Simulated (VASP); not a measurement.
Calculation: PBE GGA, VASP's PBE PAW potentials (set 64) (plane waves; VASP).

The input files of a VASP run:

**INCAR**
```
ALGO = Normal
IDIPOL = 3
LWAVE = .True.
ISMEAR = 1
LMAXMIX = 6
LREAL = .False.   # projection in real space or not
LDIPOL = .True.
LCHARG = .False.
IBRION = 2
ISIF = 2   # forces and stress, cell fixed
NELM = 100   # most electronic steps
EDIFF = 1E-5   # SCF stop (eV)
EDIFFG = -0.03
NELMIN = 4
NSW = 50
LASPH = .True.   # aspherical one-centre terms
ENCUT = 450   # plane-wave cut-off (eV)
SYSTEM = HfC(110) slab
GGA = PE   # PBE
SIGMA = 0.1
PREC = Normal
DIPOL = 0.5 0.5 0.5
```

File POSCAR:
```
HfC(110) slab
1
    3.2861219643    -0.0000000000    -0.0000000000
   -0.0000000000     4.6472789078     0.0000000000
    0.0000000000     0.0000000000    24.8818978466
Hf C
6 6
Direct
  0.0000000000   0.0000000000   0.3349140000
  0.5000000000   0.5000000000   0.4009480000
  0.0000000000   0.0000000000   0.4669830000
  0.5000000000   0.5000000000   0.5330170000
  0.0000000000   0.0000000000   0.5990520000
  0.5000000000   0.5000000000   0.6650860000
  0.5000000000   0.0000000000   0.4009480000
  0.0000000000   0.5000000000   0.3349140000
  0.5000000000   0.0000000000   0.5330170000
  0.0000000000   0.5000000000   0.4669830000
  0.5000000000   0.0000000000   0.6650860000
  0.0000000000   0.5000000000   0.5990520000
```

**KPOINTS**
```
Automatic mesh
0
Gamma
8 6 1
0 0 0
```

POTCAR, in this order: Hf_pv C (PBE.64 set). Program: vasp_std.

What VASP printed:

### OSZICAR
```
...
DAV:   7    -0.119392230611E+03    0.26176E-03   -0.27276E-03  2678   0.199E-01    0.152E-01
DAV:   8    -0.119392195103E+03    0.35507E-04   -0.90545E-04  2396   0.101E-01    0.749E-02
DAV:   9    -0.119392194031E+03    0.10729E-05   -0.10639E-04  2060   0.360E-02    0.268E-02
DAV:  10    -0.119392198954E+03   -0.49231E-05   -0.18691E-05  1544   0.174E-02
   2 F= -.11939220E+03 E0= -.11939183E+03  d E =-.545083E+00
       N       E                     dE             d eps       ncg     rms          rms(c)
DAV:   1    -0.119392972571E+03   -0.77854E-03   -0.18381E+00  2004   0.623E+00    0.220E+00
DAV:   2    -0.119399455601E+03   -0.64830E-02   -0.80838E-02  2344   0.121E+00    0.687E-01
DAV:   3    -0.119399316776E+03    0.13882E-03   -0.84584E-03  2522   0.374E-01    0.328E-01
DAV:   4    -0.119399215380E+03    0.10140E-03   -0.37517E-03  2610   0.237E-01    0.204E-01
DAV:   5    -0.119399035471E+03    0.17991E-03   -0.12786E-03  2482   0.132E-01    0.724E-02
DAV:   6    -0.119399034501E+03    0.97039E-06   -0.11818E-04  2240   0.408E-02    0.280E-02
DAV:   7    -0.119399031992E+03    0.25090E-05   -0.15084E-05  1430   0.187E-02
   3 F= -.11939903E+03 E0= -.11939856E+03  d E =-.551916E+00
       N       E                     dE             d eps       ncg     rms          rms(c)
DAV:   1    -0.119411154965E+03   -0.12120E-01   -0.90814E+00  2000   0.138E+01    0.345E+00
DAV:   2    -0.119436515468E+03   -0.25361E-01   -0.33312E-01  2372   0.246E+00    0.116E+00
DAV:   3    -0.119435505298E+03    0.10102E-02   -0.20897E-02  2462   0.585E-01    0.734E-01
DAV:   4    -0.119436068017E+03   -0.56272E-03   -0.17649E-02  2526   0.496E-01    0.401E-01
DAV:   5    -0.119434702856E+03    0.13652E-02   -0.62549E-03  2514   0.270E-01    0.688E-02
DAV:   6    -0.119434743556E+03   -0.40700E-04   -0.65788E-04  2664   0.901E-02    0.604E-02
DAV:   7    -0.119434727535E+03    0.16021E-04   -0.45984E-05  1836   0.254E-02    0.453E-02
DAV:   8    -0.119434725706E+03    0.18291E-05   -0.22968E-05  1674   0.186E-02
   4 F= -.11943473E+03 E0= -.11943509E+03  d E =-.356937E-01
       N       E                     dE             d eps       ncg     rms          rms(c)
DAV:   1    -0.119431115827E+03    0.36117E-02   -0.34077E+00  2000   0.841E+00    0.210E+00
DAV:   2    -0.119441057434E+03   -0.99416E-02   -0.12247E-01  2404   0.149E+00    0.703E-01
DAV:   3    -0.119440725045E+03    0.33239E-03   -0.52198E-03  2468   0.310E-01    0.421E-01
DAV:   4    -0.119440986612E+03   -0.26157E-03   -0.45615E-03  2552   0.262E-01    0.203E-01
DAV:   5    -0.119440589978E+03    0.39663E-03   -0.18075E-03  2542   0.152E-01    0.357E-02
DAV:   6    -0.119440601911E+03   -0.11933E-04   -0.16952E-04  2378   0.463E-02    0.320E-02
DAV:   7    -0.119440598450E+03    0.34614E-05   -0.10029E-05  1286   0.134E-02
   5 F= -.11944060E+03 E0= -.11944122E+03  d E =-.415665E-01
       N       E                     dE             d eps       ncg     rms          rms(c)
DAV:   1    -0.119440567704E+03    0.34207E-04   -0.30715E-02  2004   0.798E-01    0.201E-01
DAV:   2    -0.119440656846E+03   -0.89142E-04   -0.10742E-03  2394   0.141E-01    0.676E-02
DAV:   3    -0.119440654500E+03    0.23455E-05   -0.36775E-05  1904   0.272E-02    0.383E-02
DAV:   4    -0.119440657927E+03   -0.34269E-05   -0.24002E-05  1692   0.211E-02
   6 F= -.11944066E+03 E0= -.11944132E+03  d E =-.416259E-01
       N       E                     dE             d eps       ncg     rms          rms(c)
DAV:   1    -0.119445743825E+03   -0.50893E-02   -0.17534E+00  2000   0.591E+00    0.123E+00
DAV:   2    -0.119448416246E+03   -0.26724E-02   -0.41179E-02  2420   0.843E-01    0.482E-01
DAV:   3    -0.119448029257E+03    0.38699E-03   -0.42831E-03  2542   0.238E-01    0.286E-01
DAV:   4    -0.119448046684E+03   -0.17427E-04   -0.28037E-03  2508   0.202E-01    0.137E-01
DAV:   5    -0.119447872297E+03    0.17439E-03   -0.76829E-04  2452   0.107E-01    0.529E-02
DAV:   6    -0.119447884809E+03   -0.12512E-04   -0.10677E-04  2224   0.348E-02    0.208E-02
DAV:   7    -0.119447882139E+03    0.26695E-05   -0.13342E-05  1318   0.150E-02
   7 F= -.11944788E+03 E0= -.11944820E+03  d E =-.722421E-02
       N       E                     dE             d eps       ncg     rms          rms(c)
DAV:   1    -0.119448338490E+03   -0.45368E-03   -0.75087E-01  2004   0.387E+00    0.818E-01
DAV:   2    -0.119449470121E+03   -0.11316E-02   -0.17861E-02  2436   0.553E-01    0.319E-01
DAV:   3    -0.119449303983E+03    0.16614E-03   -0.19946E-03  2550   0.159E-01    0.192E-01
DAV:   4    -0.119449304196E+03   -0.21322E-06   -0.12647E-03  2514   0.134E-01    0.915E-02
DAV:   5    -0.119449231155E+03    0.73041E-04   -0.31594E-04  2220   0.688E-02    0.343E-02
DAV:   6    -0.119449236686E+03   -0.55307E-05   -0.49945E-05  2120   0.239E-02
   8 F= -.11944924E+03 E0= -.11944921E+03  d E =-.857876E-02
       N       E                     dE             d eps       ncg     rms          rms(c)
DAV:   1    -0.119447555930E+03    0.16752E-02   -0.21389E+00  2000   0.643E+00    0.967E-01
DAV:   2    -0.119453714570E+03   -0.61586E-02   -0.67225E-02  2128   0.110E+00    0.543E-01
DAV:   3    -0.119453718060E+03   -0.34905E-05   -0.17469E-03  2640   0.185E-01    0.352E-01
DAV:   4    -0.119453728795E+03   -0.10735E-04   -0.31344E-04  2460   0.723E-02    0.124E-01
DAV:   5    -0.119453732261E+03   -0.34663E-05   -0.46667E-04  2330   0.741E-02    0.386E-02
DAV:   6    -0.119453706907E+03    0.25355E-04   -0.15348E-04  2252   0.444E-02    0.166E-02
DAV:   7    -0.119453708202E+03   -0.12948E-05   -0.96794E-06  1278   0.122E-02
   9 F= -.11945371E+03 E0= -.11945380E+03  d E =-.447152E-02
       N       E                     dE             d eps       ncg     rms          rms(c)
DAV:   1    -0.119452848397E+03    0.85851E-03   -0.53041E-01  2000   0.321E+00    0.483E-01
DAV:   2    -0.119454366778E+03   -0.15184E-02   -0.16618E-02  2136   0.548E-01    0.271E-01
DAV:   3    -0.119454368719E+03   -0.19408E-05   -0.43273E-04  2648   0.921E-02    0.174E-01
DAV:   4    -0.119454372367E+03   -0.36480E-05   -0.75266E-05  2160   0.355E-02
  10 F= -.11945437E+03 E0= -.11945452E+03  d E =-.513568E-02
       N       E                     dE             d eps       ncg     rms          rms(c)
DAV:   1    -0.119454310581E+03    0.58138E-04   -0.20908E-02  2004   0.638E-01    0.940E-02
DAV:   2    -0.119454374990E+03   -0.64409E-04   -0.67813E-04  2214   0.108E-01    0.514E-02
DAV:   3    -0.119454373114E+03    0.18756E-05   -0.23455E-05  1674   0.239E-02    0.347E-02
DAV:   4    -0.119454376953E+03   -0.38387E-05   -0.16245E-05  1468   0.171E-02
  11 F= -.11945438E+03 E0= -.11945453E+03  d E =-.514027E-02
       N       E                     dE             d eps       ncg     rms          rms(c)
DAV:   1    -0.119454369813E+03    0.33019E-05   -0.34267E-01  2004   0.278E+00    0.535E-01
DAV:   2    -0.119455326420E+03   -0.95661E-03   -0.11008E-02  2024   0.458E-01    0.259E-01
DAV:   3    -0.119455299268E+03    0.27151E-04   -0.30070E-04  2670   0.813E-02    0.162E-01
DAV:   4    -0.119455288775E+03    0.10493E-04   -0.54538E-05  2010   0.313E-02    0.528E-02
DAV:   5    -0.119455288572E+03    0.20340E-06   -0.28626E-05  1706   0.240E-02
  12 F= -.11945529E+03 E0= -.11945547E+03  d E =-.911618E-03
       N       E                     dE             d eps       ncg     rms          rms(c)
DAV:   1    -0.119454815831E+03    0.47294E-03   -0.28781E-01  2000   0.255E+00    0.492E-01
DAV:   2    -0.119455628624E+03   -0.81279E-03   -0.93315E-03  2026   0.422E-01    0.239E-01
DAV:   3    -0.119455606712E+03    0.21912E-04   -0.25634E-04  2676   0.754E-02    0.150E-01
DAV:   4    -0.119455599155E+03    0.75569E-05   -0.45621E-05  1994   0.286E-02
  13 F= -.11945560E+03 E0= -.11945581E+03  d E =-.122220E-02
```

**OUTCAR**
```
------------------------ aborting loop because EDIFF is reached ----------------------------------------
  FORCE on cell =-STRESS in cart. coord.  units (eV):
  Direction    XX          YY          ZZ          XY          YZ          ZX
  --------------------------------------------------------------------------------------
  Total        6.5620456     -9.0943184     -0.2641722      0.0000000      0.0000000      0.0000000
  in kB       27.6683913    -38.3455368     -1.1138629      0.0000000      0.0000000      0.0000000
  external PRESSURE =      -3.9303361 kB  Pullay stress =       0.0000000 kB
  volume of cell :      379.98
      direct lattice vectors                 reciprocal lattice vectors
     3.286121964  0.000000000  0.000000000     0.304310068  0.000000000  0.000000000
     0.000000000  4.647278908  0.000000000     0.000000000  0.215179683  0.000000000
     0.000000000  0.000000000 24.881897847     0.000000000  0.000000000  0.040189860
 POSITION                                       TOTAL-FORCE (eV/Angst)
 -----------------------------------------------------------------------------------
      0.00000      0.00000      8.48483         0.000000      0.000000      0.010170
      1.64306      2.32364      9.93112         0.000000      0.000000     -0.009129
      0.00000      0.00000     11.67303         0.000000      0.000000     -0.011702
      1.64306      2.32364     13.20887         0.000000      0.000000      0.011702
      0.00000      0.00000     14.95078         0.000000      0.000000      0.009129
      1.64306      2.32364     16.39706         0.000000      0.000000     -0.010170
      1.64306      0.00000      9.90608         0.000000      0.000000      0.003471
      0.00000      2.32364      8.41371         0.000000      0.000000      0.005279
      1.64306      0.00000     13.23223         0.000000      0.000000      0.019532
      0.00000      2.32364     11.64967         0.000000      0.000000     -0.019532
      1.64306      0.00000     16.46819         0.000000      0.000000     -0.005279
      0.00000      2.32364     14.97582         0.000000      0.000000     -0.003471
 -----------------------------------------------------------------------------------
    total drift:                                0.000000      0.000000     -0.000000
  FREE ENERGIE OF THE ION-ELECTRON SYSTEM (eV)
  ---------------------------------------------------
  free  energy   TOTEN  =      -119.4555991550 eV

  energy  without entropy=     -119.4562221561  energy(sigma->0) =     -119.45580682

 reached required accuracy - stopping structural energy minimisation
```
(Selected blocks of OUTCAR.)

### CONTCAR
```
HfC(110) slab
   1.00000000000000
     3.2861219642999999    0.0000000000000000    0.0000000000000000
     0.0000000000000000    4.6472789077999996    0.0000000000000000
     0.0000000000000000    0.0000000000000000   24.8818978466000011
  Hf              C
     6     6
Direct
     0.0000000000000000    0.0000000000000000    0.3410042573689437
     0.5000000000000000    0.5000000000000000    0.3991302287345923
     0.0000000000000000    0.0000000000000000    0.4691374970101618
     0.5000000000000000    0.5000000000000000    0.5308625029898382
     0.0000000000000000    0.0000000000000000    0.6008697712654077
     0.5000000000000000    0.5000000000000000    0.6589957426310564
     0.5000000000000000    0.0000000000000000    0.3981240130066618
     0.0000000000000000    0.5000000000000000    0.3381458526403524
     0.5000000000000000    0.0000000000000000    0.5318015647273333
     0.0000000000000000    0.5000000000000000    0.4681984352726668
     0.5000000000000000    0.0000000000000000    0.6618541473596478
     0.0000000000000000    0.5000000000000000    0.6018759869933383
```

At this cut-off the stress carries a Pulay error, which pulls relaxed volumes low.

The cell is a thin slab with vacuum, built from HfC (rock salt): (110) face.
